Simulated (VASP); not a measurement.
Method: rev-vdW-DF2, VASP's PBE PAW potentials (set 64) (plane waves; VASP 6.6.1).

A VASP calculation is set up with these files.

### INCAR
```
! general
SYSTEM  =Li2S
PREC    =Accurate
ENCUT   =520
LREAL   =.FALSE.
LASPH   =.TRUE.

! electronic loop
EDIFF   =1E-7
NELM    =100
ALGO    =Normal

! smearing
ISMEAR  =-5

! functional
GGA     =MK
LUSE_VDW=.TRUE.
AGGAC   =0.0
PARAM1  =0.1234568
PARAM2  =0.7114
ZAB_VDW =-1.8867

! ions
ISIF    =2

! output
LWAVE   =.FALSE.
LCHARG  =.TRUE.
LORBIT  =11
NEDOS   =601

! other
LEFG    =.TRUE.
```

KPOINTS:
```
Automatic mesh
0
Gamma
8 8 8
0 0 0
```

POSCAR:
```
Li2S
1
   -0.0000000000     2.8390694630     2.8390694630
    2.8390694630     0.0000000000     2.8390694630
    2.8390694630     2.8390694630     0.0000000000
Li S
2 1
Direct
  0.2500000000   0.2500000000   0.2500000000
  0.7500000000   0.7500000000   0.7500000000
  0.0000000000   0.0000000000   0.0000000000
```

POTCAR, in this order: Li_sv S (PBE.64 set). Program: vasp_std.

Output

### OSZICAR
```
       N       E                     dE             d eps       ncg     rms          rms(c)
DAV:   1     0.425694468526E+02    0.42569E+02   -0.56711E+03   580   0.117E+03
DAV:   2    -0.397836517988E+01   -0.46548E+02   -0.45139E+02   732   0.198E+02
DAV:   3    -0.942374924818E+01   -0.54454E+01   -0.54285E+01  1024   0.568E+01
DAV:   4    -0.966699907700E+01   -0.24325E+00   -0.24292E+00   860   0.131E+01
DAV:   5    -0.967393888292E+01   -0.69398E-02   -0.69393E-02   892   0.190E+00    0.369E+00
DAV:   6    -0.935260600038E+01    0.32133E+00   -0.73411E-01   618   0.386E+00    0.283E+00
DAV:   7    -0.933567118907E+01    0.16935E-01   -0.20519E-01   844   0.223E+00    0.187E+00
DAV:   8    -0.934356310536E+01   -0.78919E-02   -0.31524E-02   754   0.133E+00    0.600E-01
DAV:   9    -0.934265981742E+01    0.90329E-03   -0.33542E-03   734   0.323E-01    0.172E-01
DAV:  10    -0.934298390437E+01   -0.32409E-03   -0.65917E-04   636   0.184E-01    0.949E-02
DAV:  11    -0.934298125997E+01    0.26444E-05   -0.47223E-05   862   0.566E-02    0.322E-02
DAV:  12    -0.934298348430E+01   -0.22243E-05   -0.92459E-06   642   0.214E-02    0.126E-02
DAV:  13    -0.934298323019E+01    0.25410E-06   -0.30175E-07   846   0.660E-03    0.512E-03
DAV:  14    -0.934298320942E+01    0.20779E-07   -0.27056E-08   494   0.201E-03
   1 F= -.93429832E+01 E0= -.93429832E+01  d E =0.000000E+00
```

OUTCAR:
```
------------------------ aborting loop because EDIFF is reached ----------------------------------------
  FORCE on cell =-STRESS in cart. coord.  units (eV):
  Direction    XX          YY          ZZ          XY          YZ          ZX
  --------------------------------------------------------------------------------------
  Total        0.0190451      0.0190451      0.0190451      0.0000000      0.0000000     -0.0000000
  in kB        0.6667073      0.6667073      0.6667073      0.0000000      0.0000000     -0.0000000
  external PRESSURE =       0.6667073 kB  Pullay stress =       0.0000000 kB
  volume of cell :       45.77
      direct lattice vectors                 reciprocal lattice vectors
     0.000000000  2.839069463  2.839069463    -0.176114042  0.176114042  0.176114042
     2.839069463  0.000000000  2.839069463     0.176114042 -0.176114042  0.176114042
     2.839069463  2.839069463  0.000000000     0.176114042  0.176114042 -0.176114042
 POSITION                                       TOTAL-FORCE (eV/Angst)
 -----------------------------------------------------------------------------------
      1.41953      1.41953      1.41953        -0.000000     -0.000000     -0.000000
      4.25860      4.25860      4.25860         0.000000      0.000000      0.000000
      0.00000      0.00000      0.00000         0.000000     -0.000000      0.000000
 -----------------------------------------------------------------------------------
    total drift:                                0.000000     -0.000000      0.000000
  FREE ENERGIE OF THE ION-ELECTRON SYSTEM (eV)
  ---------------------------------------------------
  free  energy   TOTEN  =        -9.3429832094 eV

  energy  without entropy=       -9.3429832094  energy(sigma->0) =       -9.34298321

 total charge

# of ion       s       p       d       tot
------------------------------------------
    1        2.022   0.066   0.000   2.088
    2        2.022   0.066   0.000   2.088
    3        1.305   2.494   0.000   3.799
--------------------------------------------------
tot          5.349   2.626   0.000   7.975

 Electric field gradients after diagonalization (V/A^2)
 (convention: |V_zz| > |V_xx| > |V_yy|)
----------------------------------------------------------------------
 ion       V_xx      V_yy      V_zz     asymmetry (V_yy - V_xx)/ V_zz
----------------------------------------------------------------------
   1      -0.006    -0.006     0.013       0.000
   2      -0.006    -0.006     0.013       0.000
   3       0.000     0.000    -0.001       0.000
```
(Selected blocks of OUTCAR.)

OUTCAR:
```
 val. band max:        1.4861132019   @ k =   0.0000   0.0000   0.0000

 cond. band min:       4.8350063212   @ k =   0.5000   0.5000   0.0000


 Fermi energy:         1.5178449786

 k-point     1 :       0.0000    0.0000    0.0000
  band No.  band energies     occupation
      1     -42.6205      2.00000
      2     -42.5756      2.00000
      3      -9.5452      2.00000
      4       1.4861      2.00000
      5       1.4861      2.00000
      6       1.4861      2.00000
      7       5.7921      0.00000
      8       7.7129      0.00000
      9       7.7129      0.00000
     10       7.7129      0.00000

 k-point     2 :       0.1250    0.0000    0.0000
  band No.  band energies     occupation
      1     -42.6186      2.00000
      2     -42.5772      2.00000
      3      -9.4877      2.00000
      4       0.8835      2.00000
      5       1.3970      2.00000
      6       1.3970      2.00000
      7       6.2231      0.00000
      8       7.9502      0.00000
      9       7.9502      0.00000
     10       8.0727      0.00000

 k-point     3 :       0.2500    0.0000    0.0000
  band No.  band energies     occupation
      1     -42.6135      2.00000
      2     -42.5817      2.00000
      3      -9.3398      2.00000
      4      -0.2189      2.00000
      5       1.2042      2.00000
      6       1.2042      2.00000
      7       6.8925      0.00000
      8       8.2737      0.00000
      9       8.2737      0.00000
     10       8.9298      0.00000

 k-point     4 :       0.3750    0.0000    0.0000
  band No.  band energies     occupation
      1     -42.6058      2.00000
      2     -42.5887      2.00000
      3      -9.1770      2.00000
      4      -1.0949      2.00000
      5       1.0361      2.00000
      6       1.0361      2.00000
      7       7.4219      0.00000
      8       8.1664      0.00000
      9       8.1664      0.00000
     10       9.6602      0.00000

 k-point     5 :       0.5000    0.0000    0.0000
...
```

The compound is Li2S in the antifluorite structure. It was relaxed first.
